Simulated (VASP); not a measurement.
Write the native input for VASP 6.6.1 that does the following.

```yaml
Task: relaxation of cell and atoms
Functional: LDA
Potentials_or_basis: VASP PAW LDA potentials, release 64 (Rh_pv, O)
Cutoff: 600 eV
k_mesh: 10 × 10 × 10
Occupations: fermi-dirac, width 0.05 eV
Spin: no spin polarisation
Further_INCAR_settings: ALGO = Normal; EDIFF = 1e-07; IBRION = 2; EDIFFG = -0.01; NSW = 60; ISIF = 3
```

The structure of RhO2 lies in POSCAR:

```
RhO2
1.0
    0.0000000000      2.3967611300      2.3967611300
    2.3967611300      0.0000000000      2.3967611300
    2.3967611300      2.3967611300      0.0000000000
Rh O
1 2
Direct
    0.0000000000      0.0000000000      0.0000000000
    0.2500000000      0.2500000000      0.2500000000
    0.7500000000      0.7500000000      0.7500000000
```

The cell comes from a database or a generator and needn't be the stable form of this composition.

One way to write it, as run:

INCAR

```
PREC = Accurate
ENCUT = 600
EDIFF = 1E-7
ISMEAR = -1
SIGMA = 0.05
LREAL = F
LASPH = T
NELM = 60
ALGO = Normal
ISIF = 3
LWAVE = F
LCHARG = F
GGA = CA
IBRION = 2
NSW = 60
EDIFFG = -0.01
```

KPOINTS

```
Automatic mesh
0
Gamma
  10 10 10
```

Potentials or basis: VASP PAW LDA potentials, release 64 (Rh_pv, O).

The run is started by

```sh
$ cat potpaw_LDA.64/Rh_pv/POTCAR potpaw_LDA.64/O/POTCAR > POTCAR
$ mpirun -np 1 vasp_std > vasp.out
```

Results of the run:

- Relaxed volume: 9.26 Å³/atom
- Relaxed cell: a = 3.400 Å, b = 3.400 Å, c = 3.400 Å, α = 60.00°, β = 60.00°, γ = 60.00°
- Space group after relaxing (to 0.05 Å): Fm-3m (No. 225)
- Energy gained by relaxing: 0.7 meV/atom
- Ionic steps: 3
- Pressure after relaxing: 0.0 GPa
- Band gap on the k mesh: none (metal or under the smearing width)

Caveat: an odd number of electrons without spin polarisation forces a metal; a magnetic or distorted state may lie lower.

Run time: 32 s on 1 thread of Intel(R) Xeon(R) 6975P-C (Granite Rapids) (shared host), peak memory 0.16 GiB.
